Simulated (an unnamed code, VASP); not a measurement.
## Cross-check of WS2 between VASP and the unnamed code

Aim: how closely do two programs agree when they are given the same cell, functional and k mesh? The cell is taken from a series of runs on this material, whose earlier steps may have relaxed, scaled, displaced or heated it; both programs get it as it stands.

Program: the unnamed code. Level of theory: plane waves, with VASP 6.6.1 beside it; PBE. Results are calculated unless marked as measured.

## Step 1: The structure

The cell holds 6 atoms: 2 W and 4 S. Its edges and angles: a = 3.157 Å, b = 3.157 Å, c = 41.700 Å, α = 90.0°, β = 90.0°, γ = 120.0°. Vacuum lies along c.

## Step 2: unnamed code: single point, PBE, pair 1

The unnamed code runs on its PAW soft_1 files.

With cell and atoms fixed, the geometry can't cause a difference; cores, projectors, grids and the points listed under the comparison can.

Input file input.yaml:

```yaml
crystal:
  lattice:
    - [3.1570772892, 0.0, 0.0]
    - [-1.5785386446, 2.7341091341, 0.0]
    - [0.0, 0.0, 41.7]
  atoms:
    - { symbol: W, position: [0.3333333333, 0.6666666667, 0.4270594584] }
    - { symbol: S, position: [0.6666666667, 0.3333333333, 0.4648192549] }
    - { symbol: S, position: [0.6666666667, 0.3333333333, 0.3892552088] }
    - { symbol: W, position: [0.6666666667, 0.3333333333, 0.5729405416] }
    - { symbol: S, position: [0.3333333333, 0.6666666667, 0.6107447912] }
    - { symbol: S, position: [0.3333333333, 0.6666666667, 0.5351807451] }
  periodic: [true, true, false]
kpoints:
  mp_grid: { grid: [12, 12, 1] }
hamiltonian:
  xc: pbe
  pseudopotentials: { kind: paw, paw: { folder: soft_1 } }
scf:
  occupations: { method: fixed }
  n_extra_bands: 6
output:
  eigenvalues: true
  band_densities: [{ e_range: [-0.08, 0] }, { e_range: [1.3, 1.43] }]
  volumetric_format: npy
```

Launch:

```
$ dft run input.yaml --threads 3 --pin off --max-ram 92160MiB --backend cuda --events-out ev --progress --plain --runs-dir out --devices 1 --max-vram 13GiB
```

Numbers of over 12 decimals in the logs are rounded to 6 here.

Output:

```text
scf.n_extra_bands = 6 over 26 filled bands (N_el = 52.0): the run solves 32 bands
GPUs: using 1 of 1 available (devices: 1).
Engine: dft, x86_64-unknown-linux-gnu
Pseudopotentials: kind: paw
Pseudopotential: W, paw, valence charge 14, recommended cutoff 420 eV (normal), soft_1/W.paw
Pseudopotential: S, paw, valence charge 6, recommended cutoff 420 eV (normal), soft_1/S.paw
Functional definition: PBE
  parameter kappa = 0.804
  parameter beta = 0.066725
  exchange = pbe_x(kappa = kappa, mu = beta*pi^2/3)
  correlation = pbe_c(beta = beta)
device memory: the entry about to start is reckoned to put 3.5 GiB on a device that reports 58.0 GiB free (of which the cap on the GPU budget leaves the run 13.0 GiB)
GPU FFT provider: cuFFT
GPU libraries: cuBLAS 13.8.2, cuFFT 12.4.0, cuSOLVER 12.3.4
Crystal: 6 atoms, lattice volume = 359.946 Å³
Basis set: ecut = 420 eV, 6919 PW (Γ)
Bands: 32, of which v1, the nominal top of the filled ones, is band 26 counted from 1 (25 counted from 0)
Symmetry: 12 space group operations
Space group: P-3m1 (ITA 164), of the structure as read, at distance tolerance 7.1e-5 Å
k-points: 19 of 144
Non-local potential: W, projectors of the file, l = 0: 3, l = 1: 2, l = 2: 2, l = 3: 1
Non-local potential: S, projectors of the file, l = 0: 2, l = 1: 2, l = 2: 1
PAW form: soft (Blöchl's): semilocal exchange-correlation on the pseudo side does not see the compensation charge
PAW one-centre angular grid: W, 590 points (default); XC on 64 Gauss nodes
PAW one-centre angular grid: S, 110 points (default); XC on 64 Gauss nodes
Initial density: superposition of atomic densities (neutral atoms: chi_scale 0, normalization atom)
Initial wavefunctions: pseudopotential atomic-orbital guess
GPU buffer pool allocated for 165888 grid points (all kernels)
GPU transforms: local potential and band sums: pruned to the plane-wave sphere, on 24×24×288
Functional: x = pbe(κ = 0.804, μ = 0.219515), c = pbe(β = 0.066725)
SCF iter   1: F=—  HF=-24385.790662 eV  |F-HF|=—  |Δ(HF+E_count)|=         —  Δρ=2.55e-2  dr2=2.64e0  ethr=3.10e-3  ⟨swp⟩=7.8  Hψ=3909  notcnv=0  defer=62
preconditioner: auto → Resta (q_TF=auto, 1.976 Å⁻¹)  ε∞=2.8  [insulator: Δε(μ)=1.351 eV  Ē_g=8.748 eV  n_scr=26 (ndim 8)  ℏωp=11.7 eV  f_vac=0.687  ε∞_Penn≈2.8  vacuum switching on, ρ_ref=5.6e-3 e/Å³]
SCF iter   2: F=—  HF=-24385.090194 eV  |F-HF|=—  |Δ(HF+E_count)|=   7.00e-1  Δρ=1.08e-2  dr2=6.35e-1  ethr=3.10e-3  ⟨swp⟩=3.6  Hψ=1513  notcnv=0  defer=61
SCF iter   3: F=—  HF=-24385.012656 eV  |F-HF|=—  |Δ(HF+E_count)|=   7.75e-2  Δρ=6.45e-3  dr2=2.09e-1  ethr=1.22e-3  ⟨swp⟩=4.2  Hψ=1266  notcnv=0  defer=72
SCF iter   4: F=—  HF=-24384.981798 eV  |F-HF|=—  |Δ(HF+E_count)|=   3.09e-2  Δρ=1.94e-3  dr2=9.13e-3  ethr=4.03e-4  ⟨swp⟩=3.7  Hψ=1341  notcnv=0  defer=73
SCF iter   5: F=—  HF=-24384.981753 eV  |F-HF|=—  |Δ(HF+E_count)|=   4.49e-5  Δρ=2.77e-4  dr2=8.71e-4  ethr=1.76e-5  ⟨swp⟩=3.9  Hψ=1532  notcnv=0  defer=76
SCF iter   6: F=—  HF=-24384.981717 eV  |F-HF|=—  |Δ(HF+E_count)|=   3.58e-5  Δρ=1.94e-4  dr2=1.35e-3  ethr=1.68e-6  ⟨swp⟩=3.7  Hψ=1351  notcnv=0  defer=76
SCF iter   7: F=—  HF=-24384.981670 eV  |F-HF|=—  |Δ(HF+E_count)|=   4.76e-5  Δρ=6.20e-5  dr2=5.26e-5  ethr=1.68e-6  ⟨swp⟩=2.7  Hψ=911  notcnv=0  defer=76
SCF iter   8: F=—  HF=-24384.982004 eV  |F-HF|=—  |Δ(HF+E_count)|=   3.34e-4  Δρ=2.33e-5  dr2=5.67e-6  ethr=1.01e-7  ⟨swp⟩=3.4  Hψ=1294  notcnv=0  defer=75
SCF iter   9: F=—  HF=-24384.982003 eV  |F-HF|=—  |Δ(HF+E_count)|=   6.50e-7  Δρ=3.32e-6  dr2=1.65e-7  ethr=1.09e-8  ⟨swp⟩=3.3  Hψ=1273  notcnv=0  defer=75
SCF iter  10: F=-24384.982003 eV  HF=-24384.982003 eV  |F-HF|=3.23e-8  |Δ(HF+E_count)|=   1.39e-8  Δρ=2.15e-6  dr2=3.96e-8  ethr=1.92e-10  ⟨swp⟩=14.5  Hψ=3534  notcnv=0
SCF 1 converged in 10 iterations: F = -24384.982003 eV  dr2 = 3.96e-8
  greatest PAW one-centre occupation: 0.999 electrons in one spin orbital (limit 2), on the W atom at site 3 (counted from 0), in its partial waves of l = 0
SCF converged after 10 iterations
Free energy (F): -24384.982003 eV
Harris-Foulkes:  -24384.982003 eV  (|F-HF|=3.23e-8)
Internal energy: -24384.982003 eV  (E = F + TS)
E sigma→0 (E₀):  -24384.982003 eV
Fermi energy:    -5.266264 eV
--- Per-component energies (eV) ---
  E_band       = -1244.914933
  E_kinetic    = 1269.306969
  E_local      = -191945.651035  (includes V_loc(G=0)·N_el)
  E_nonlocal   = 87.687751
  E_hartree    = 95250.809916
  E_xc         = -892.231792
  E_vxc        = -795.322833  (∫ρ·V_xc dr)
  E_paw        = -19589.426751  (= ΣΔE_a)
  E_vpaw       = -362.555194  (= ΣTr[D̂ρ^β])
  E_aug_tail   = 0.000309  (compensation charges beyond the density's cutoff)
  E_ewald      = 91434.522630
  E_smearing   = -0.000000  (= −TS)
  E_closure    = 0.000000  (closes the sum)
  Σ components = -24384.982003   (vs F -24384.982003, Δ=0.00e0)
--- Band table (eV; the first three rows and the last of 19) ---
  k-point 0: bands = [... 22 lower, -7.2442, -7.2442, -6.0146, -5.2663, -2.7680, -2.7680, -2.7501, -2.7501, ... 2 higher]
  k-point 1: bands = [... 22 lower, -7.2025, -6.8951, -6.0331, -5.4337, -2.8988, -2.8663, -2.8533, -2.7970, ... 2 higher]
  k-point 2: bands = [... 22 lower, -7.2873, -6.8880, -6.1910, -5.9493, -3.4189, -3.1240, -3.0234, -2.8817, ... 2 higher]
  k-point 18: bands = [... 22 lower, -8.0860, -8.0860, -5.7590, -5.6390, -3.7599, -3.7599, -2.7648, -2.0899, ... 2 higher]
--- Band densities, each state counted as filled ---
  window                                       electrons  max residual (eV)  cut levels
  e_range: [-0.08, 0]                           0.013889             2.3e-5           0
  e_range: [1.3, 1.43]                          0.083333             3.0e-4           0
```

It took 10 s on 1 × NVIDIA H100 80GB HBM3 (shared by up to 6 runs) with 3 threads of AMD EPYC 7R13 (Zen 3), shared host; peak memory 0.95 GiB.

Reading the cycles: dr2 is the Hartree energy of the density residual (eV), the measure of convergence; HF is the Harris–Foulkes estimate of the energy, which meets the free energy F at convergence.

## Step 3: VASP: single point, PBE, pair 1

The same cell, functional and mesh now go to VASP, with its own data sets.

Lines of VASP's logs that name or quote its potential files are left out.

Input file INCAR:

```
SYSTEM = WS2
PREC = Accurate
ENCUT = 520
EDIFF = 1E-06
NELM = 120
ISMEAR = 0
SIGMA = 0.01
LREAL = .FALSE.
ALGO = Normal
GGA = PE
NBANDS = 24
LASPH = .TRUE.
LORBIT = 11
LWAVE = .FALSE.
LCHARG = .FALSE.
ISIF = 2
LDIPOL = .TRUE.
IDIPOL = 3
DIPOL = 0.5 0.5 0.5
LVHAR = .TRUE.
GGA_COMPAT = .FALSE.
EFERMI = MIDGAP
NELMDL = -8
KPAR = 2
```

Input file POSCAR:

```
WS2
1.0
    3.1570772892      0.0000000000      0.0000000000
   -1.5785386446      2.7341091341      0.0000000000
    0.0000000000      0.0000000000     41.7000000000
W S
2 4
Direct
    0.3333333333      0.6666666667      0.4270594584
    0.6666666666      0.3333333334      0.5729405416
    0.6666666666      0.3333333334      0.4648192549
    0.6666666666      0.3333333334      0.3892552088
    0.3333333333      0.6666666667      0.6107447912
    0.3333333333      0.6666666667      0.5351807451
```

Input file KPOINTS:

```
Automatic mesh
0
Gamma
12 12 1
0 0 0
```

Potentials, in the order of the species: W and S (PBE family, release 64).

Launch:

```
$ mpirun -np 2 vasp_std
```

Output:

```text
[banner, memory and clock lines left out]
running    2 mpi-ranks, on    1 nodes
 distrk:  each k-point on    1 cores,    2 groups
 distr:  one band on    1 cores,    1 groups

 POSCAR found type information on POSCAR W S
 POSCAR found :  2 types and       6 ions
 LDA part: xc-table for (Slater+PW92), standard interpolation
 POSCAR, INCAR and KPOINTS ok, starting setup
 FFT: planning ... GRIDC
 FFT: planning ... GRID_SOFT
 FFT: planning ... GRID
 WAVECAR not read
 entering main loop
       N       E                     dE             d eps       ncg     rms          rms(c)
DAV:   1     0.293721984261E+03    0.29372E+03   -0.12614E+04   912   0.112E+03
DAV:   2    -0.913996318087E+01   -0.30286E+03   -0.29111E+03  1416   0.224E+02
DAV:   3    -0.491904776129E+02   -0.40051E+02   -0.39814E+02  1208   0.941E+01
DAV:   4    -0.501952607783E+02   -0.10048E+01   -0.99878E+00  1288   0.180E+01
DAV:   5    -0.502263975042E+02   -0.31137E-01   -0.31112E-01  1296   0.291E+00
DAV:   6    -0.502272563094E+02   -0.85881E-03   -0.85842E-03  1304   0.504E-01
DAV:   7    -0.502272991147E+02   -0.42805E-04   -0.42800E-04  1312   0.992E-02
DAV:   8    -0.502273009816E+02   -0.18669E-05   -0.18669E-05  1136   0.181E-02    0.396E+01
DAV:   9    -0.478033298248E+02    0.24240E+01   -0.11369E+01  1312   0.167E+01    0.180E+01
DAV:  10    -0.475268882087E+02    0.27644E+00   -0.37754E+00  1216   0.110E+01    0.881E+00
DAV:  11    -0.473770153111E+02    0.14987E+00   -0.51009E-01  1248   0.457E+00    0.129E+00
DAV:  12    -0.473715527867E+02    0.54625E-02   -0.84938E-02  1256   0.157E+00    0.538E-01
DAV:  13    -0.473690270369E+02    0.25257E-02   -0.18405E-02  1264   0.801E-01    0.396E-01
DAV:  14    -0.473687857107E+02    0.24133E-03   -0.25206E-03  1280   0.309E-01    0.105E-01
[...]
DAV:  21    -0.473688518747E+02   -0.16527E-03   -0.40675E-05  1032   0.208E-02    0.143E-02
DAV:  22    -0.473688618359E+02   -0.99612E-05   -0.13178E-06   904   0.655E-03    0.147E-02
DAV:  23    -0.473688759799E+02   -0.14144E-04   -0.11299E-06   624   0.534E-03    0.508E-03
DAV:  24    -0.473688968065E+02   -0.20827E-04   -0.56475E-07   728   0.396E-03    0.481E-03
DAV:  25    -0.473689071890E+02   -0.10383E-04   -0.21896E-07   696   0.218E-03    0.519E-03
DAV:  26    -0.473689138887E+02   -0.66997E-05   -0.32603E-07   744   0.207E-03    0.486E-03
DAV:  27    -0.473689178631E+02   -0.39744E-05   -0.15996E-07   632   0.181E-03    0.222E-03
DAV:  28    -0.473689182536E+02   -0.39058E-06   -0.34518E-08   528   0.109E-03
   1 F= -.47368918E+02 E0= -.47368918E+02  d E =0.000000E+00
```

OUTCAR, selected parts (step 3):

```text
ion  position               nearest neighbor table
   1  0.333  0.667  0.427-   3 2.41   3 2.41   3 2.41   4 2.41   4 2.41   4 2.41
   2  0.667  0.333  0.573-   6 2.41   6 2.41   6 2.41   5 2.41   5 2.41   5 2.41
   3  0.667  0.333  0.465-   1 2.41   1 2.41   1 2.41
   4  0.667  0.333  0.389-   1 2.41   1 2.41   1 2.41
   5  0.333  0.667  0.611-   2 2.41   2 2.41   2 2.41
   6  0.333  0.667  0.535-   2 2.41   2 2.41   2 2.41

  LATTYP: Found a hexagonal cell.
 ALAT       =     3.1570772892
 C/A-ratio  =    13.2084191105

 Subroutine GETGRP returns: Found 12 space group operations
 (whereof 12 operations were pure point group operations)

The static configuration has the point symmetry D_3d.

 Found     19 irreducible k-points:

   k-points           NKPTS =     19   k-points in BZ     NKDIM =     19   number of bands    NBANDS=     24

   dimension x,y,z NGX =    24 NGY =   24 NGZ =  320
   dimension x,y,z NGXF=    48 NGYF=   48 NGZF=  640

   ENCUT  =  520.0 eV  38.22 Ry    6.18 a.u.   5.87  5.87 77.53*2*pi/ulx,y,z

   NELECT =      36.0000    total number of electrons

 k-points in reciprocal lattice and weights: Automatic mesh
   0.00000000  0.00000000  0.00000000       0.007
   0.08333333  0.00000000  0.00000000       0.042
   0.16666667  0.00000000  0.00000000       0.042
   0.25000000  0.00000000  0.00000000       0.042
   0.33333333  0.00000000  0.00000000       0.042
   0.41666667  0.00000000  0.00000000       0.042
   0.50000000  0.00000000  0.00000000       0.021
   0.08333333  0.08333333  0.00000000       0.042
   0.16666667  0.08333333  0.00000000       0.083
[...]
0.33333333  0.25000000  0.00000000       0.083
   0.33333333  0.33333333  0.00000000       0.014

 dipolmoment           0.000000      0.000000     -0.000000 electrons x Angstroem

 average (electrostatic) potential at core
       1 -47.9863       2 -47.9863       3 -93.7778       4 -93.7581       5 -93.7581
       6 -93.7778

 E-fermi :  -1.2052

 k-point     1 :       0.0000    0.0000    0.0000
  band No.  band energies     occupation
    ...
     14      -3.8688      2.00000
     15      -3.8359      2.00000
     16      -3.8359      2.00000
     17      -2.6311      2.00000
     18      -1.8910      2.00000
     19       0.6307      0.00000
     20       0.6309      0.00000
     21       0.6508      0.00000
     22       0.6510      0.00000
     23       0.7323      0.00000
    ...

 k-point     2 :       0.0833    0.0000    0.0000
  band No.  band energies     occupation
    ...
     14      -4.0198      2.00000
     15      -3.7967      2.00000
     16      -3.4938      2.00000
     17      -2.6499      2.00000
     18      -2.0573      2.00000
     19       0.4979      0.00000
     20       0.5305      0.00000
     21       0.5456      0.00000
     22       0.5986      0.00000
     23       0.6062      0.00000
    ...

 k-point     3 :       0.1667    0.0000    0.0000
  band No.  band energies     occupation
    ...
     14      -4.4484      2.00000
     15      -3.8866      2.00000
     16      -3.4921      2.00000
     17      -2.8071      2.00000
     18      -2.5683      2.00000
     19      -0.0215      0.00000
     20       0.2686      0.00000
     21       0.3699      0.00000
     22       0.5121      0.00000
     23       0.5275      0.00000
    ...

  Total        1.8080196      1.8080196      1.2256017      0.0000000      0.0000000      0.0000000
  in kB        8.0477896      8.0477896      5.4553524      0.0000000      0.0000000      0.0000000
  external PRESSURE =       7.1836438 kB  Pullay stress =       0.0000000 kB

  energy-cutoff  :      520.00
  volume of cell :      359.95
      direct lattice vectors                 reciprocal lattice vectors
     3.157077289  0.000000000  0.000000000     0.316748660  0.182874924  0.000000000
    -1.578538645  2.734109134  0.000000000     0.000000000  0.365749848  0.000000000
     0.000000000  0.000000000 41.700000000     0.000000000  0.000000000  0.023980815

 POSITION                                       TOTAL-FORCE (eV/Angst)
 -----------------------------------------------------------------------------------
     -0.00000      1.82274     17.80838        -0.000000     -0.000000     -0.087209
      1.57854      0.91137     23.89162         0.000000      0.000000      0.087209
      1.57854      0.91137     19.38296         0.000000     -0.000000     -0.079821
      1.57854      0.91137     16.23194         0.000000      0.000000     -0.055625
     -0.00000      1.82274     25.46806        -0.000000     -0.000000      0.055625
     -0.00000      1.82274     22.31704        -0.000000      0.000000      0.079821
 -----------------------------------------------------------------------------------
    total drift:                                0.000001     -0.000000     -0.000000

  FREE ENERGIE OF THE ION-ELECTRON SYSTEM (eV)
  ---------------------------------------------------
  free  energy   TOTEN  =       -47.3689182536 eV

  energy  without entropy=      -47.3689182536  energy(sigma->0) =      -47.36891825

 vacuum level on the upper side and lower side of the slab         3.378         3.378

 total charge
# of ion       s       p       d       tot
------------------------------------------
    1        0.567   0.716   4.254   5.536
    2        0.567   0.716   4.254   5.536
    3        1.361   2.362   0.000   3.723
    4        1.359   2.362   0.000   3.721
    5        1.359   2.362   0.000   3.721
    6        1.361   2.362   0.000   3.723
--------------------------------------------------
tot          6.574  10.879   8.507  25.960

[... 3 further parts left out ...]
```

## Step 4: Differences

Known differences besides the potentials themselves: fixed occupations in the unnamed code, narrow Gaussian smearing in VASP; the unnamed code cuts the interaction across the vacuum, VASP repeats the sheet with a dipole correction (LDIPOL); the data sets hold 52 valence electrons in the unnamed code (on its PAW soft_1 files) and 36 in VASP; the cutoff is 420 eV in the unnamed code and 520 eV in VASP. Total energies have different zeros and are not compared.

The two programs side by side:

| quantity | unnamed code | VASP | difference |
| --- | --- | --- | --- |
| gap on the k mesh (eV) | 1.354 | 1.372 | -0.017 |

A gap on the mesh is an upper bound, since the band edges may lie between its points; neither run holds spin-orbit coupling, which can move the band edges of a compound of W. Where the cell holds vacuum, a pressure given here is an average over it and none of the material.

## Step 5: unnamed code: single point, PBE, pair 2

With cell and atoms fixed, the geometry can't cause a difference; cores, projectors, grids and the points listed under the comparison can.

The cell is taken from a series of runs on this material, whose earlier steps may have relaxed, scaled, displaced or heated it; both programs get it as it stands.

Input file input.yaml:

```yaml
crystal:
  lattice:
    - [3.1569631836, 0.0, 0.0]
    - [-1.5784815918, 2.7340103158, 0.0]
    - [0.0, 0.0, 42.9]
  atoms:
    - { symbol: W, position: [0.3333333333, 0.6666666667, 0.4221039433] }
    - { symbol: S, position: [0.6666666667, 0.3333333333, 0.4588163664] }
    - { symbol: S, position: [0.6666666667, 0.3333333333, 0.385347574] }
    - { symbol: W, position: [0.3333333333, 0.6666666667, 0.5778960567] }
    - { symbol: S, position: [0.6666666667, 0.3333333333, 0.614652426] }
    - { symbol: S, position: [0.6666666667, 0.3333333333, 0.5411836336] }
  periodic: [true, true, false]
kpoints:
  mp_grid: { grid: [12, 12, 1] }
hamiltonian:
  xc: pbe
  pseudopotentials: { kind: paw, paw: { folder: soft_1 } }
scf:
  occupations: { method: fixed }
  n_extra_bands: 6
output:
  eigenvalues: true
  band_densities: [{ e_range: [-0.08, 0] }, { e_range: [1.61, 1.74] }]
  volumetric_format: npy
```

Launch:

```
$ dft run input.yaml --threads 3 --pin off --max-ram 92160MiB --backend cuda --events-out ev --progress --plain --runs-dir out --devices 1 --max-vram 13GiB
```

Output:

```text
[...]
GPUs: using 1 of 1 available (devices: 1).
[...]
GPU FFT provider: cuFFT
GPU libraries: cuBLAS 13.8.2, cuFFT 12.4.0, cuSOLVER 12.3.4
Crystal: 6 atoms, lattice volume = 370.277 Å³
Basis set: ecut = 420 eV, 7163 PW (Γ)
Bands: 32, of which v1, the nominal top of the filled ones, is band 26 counted from 1 (25 counted from 0)
Symmetry: 12 space group operations
[...]
k-point 2: bands = [... 22 lower, -7.3079, -6.9286, -6.2158, -5.9428, -3.4765, -3.1782, -2.9639, -2.9155, ... 2 higher]
  k-point 18: bands = [... 22 lower, -8.3088, -7.9232, -5.7114, -5.6653, -3.7569, -3.7563, -2.5706, -2.2477, ... 2 higher]
--- Band densities, each state counted as filled ---
  window                                       electrons  max residual (eV)  cut levels
  e_range: [-0.08, 0]                           0.013889             4.4e-5           0
  e_range: [1.61, 1.74]                         0.083333             2.5e-4           0
[key lines of the parts left out:]
SCF converged after 11 iterations
Free energy (F): -24385.006830 eV
Fermi energy:    -5.505513 eV
```

Wall time 13 s (1 × NVIDIA H100 80GB HBM3 (shared by up to 6 runs) with 3 threads of AMD EPYC 7R13 (Zen 3), shared host); peak memory 0.95 GiB.

(Continued in part 2 of 2.)

[Lines on the potential files, build, host, timing and source positions are cut from VASP's logs without a mark.]

[Logs are printed without paths, hosts, clocks, repeated set-up lines and the standing remarks that a program may print on its own settings, such as how far it seeks lower states.]

[Hosts, paths, dates, database ids (printed as entryN), source tags and the programs' standing remarks are cut or masked in the printed files.]

[VASP runs that did not converge can be left out without a line of their own.]
